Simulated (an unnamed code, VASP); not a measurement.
**Two plane-wave programs on MgHgSe2**

INCAR

```
  PREC = Accurate
  ENCUT = 520
  EDIFF = 1E-6
  ISMEAR = -1
  SIGMA = 0.2
  LREAL = False
  LASPH = True
  NELM = 100
  ALGO = Normal
  ISIF = 2
  LWAVE = False
  LCHARG = False
  GGA = PS
  NBANDS = 21
```

The input KPOINTS:

```
regular mesh
0
Gamma
  6 6 6
```

File POSCAR:

```
MgHgSe2
1.0
    2.1517927273      1.2423381103      6.9521340720
   -2.1517927273      1.2423381103      6.9521340720
    0.0000000000     -2.4846762207      6.9521340720
Mg Hg Se
1 1 2
Direct
    1.0020960381      0.0020960381      0.0020960381
    0.4989411461      0.4989411461      0.4989411461
    0.3707036790      0.3707036790      0.3707036790
    0.8782591369      0.8782591369      0.8782591369
```

Input for the unnamed code:

```yaml
crystal:
  lattice:
    - [2.1517927273, 1.2423381103, 6.952134072]
    - [-2.1517927273, 1.2423381103, 6.952134072]
    - [0.0, -2.4846762207, 6.952134072]
  atoms:
    - { symbol: Mg, position: [1.0020960381, 0.0020960381, 0.0020960381] }
    - { symbol: Hg, position: [0.4989411461, 0.4989411461, 0.4989411461] }
    - { symbol: Se, position: [0.370703679, 0.370703679, 0.370703679] }
    - { symbol: Se, position: [0.8782591369, 0.8782591369, 0.8782591369] }
kpoints:
  mp_grid: { grid: [6, 6, 6] }
hamiltonian:
  xc: pbesol
scf:
  occupations: { method: fermi_dirac, width: 0.2 }
  n_extra_bands: 5
output:
  forces: true
  stress: true
  eigenvalues: true
```

Alike in both runs: task single point; functional PBEsol; k mesh 6 × 6 × 6; occupations fermi-dirac, width 0.2 eV; no spin polarisation.

|  | VASP | unnamed code |
| --- | --- | --- |
| version | VASP 6.6.1 | unnamed code |
| potentials or method | VASP PAW PBE potentials, release 64 (Mg, Hg, Se) | plane waves |
| plane-wave cutoff (eV) | 520 | 420 |
| valence electrons in the cell | 26 | 62 |

|  | VASP | unnamed code | unnamed code less VASP |
| --- | --- | --- | --- |
| pressure (GPa) | -0.6 | -0.7 | -0.14 |
| largest component of the traceless stress (GPa) | 0.10 | 0.10 | +0.004 |
| rms of the force components (eV/Å) | 0.036 | 0.050 | +0.0133 |

Atom by atom the forces differ by 0.013 eV/Å (rms over components). The two sets of potentials don't hold the same shells in valence.

Caveats: the PAW data sets were made with another functional, which shifts forces and pressure a little (VASP). The runs have no spin-orbit coupling, so splittings on Hg are missing.

Time and hardware:

- unnamed code: 3.6 s of wall time on 4 threads (processor not recorded), started by `dft run input.yaml --threads 4 --pin off --max-ram 3686MiB --backend cpu --events-out ev --progress --plain --runs-dir out`.

Each run was timed once on a shared host, so it is rough. A time includes anything else that the run computed. The unnamed code was a development build. These times show the scale of the cost.
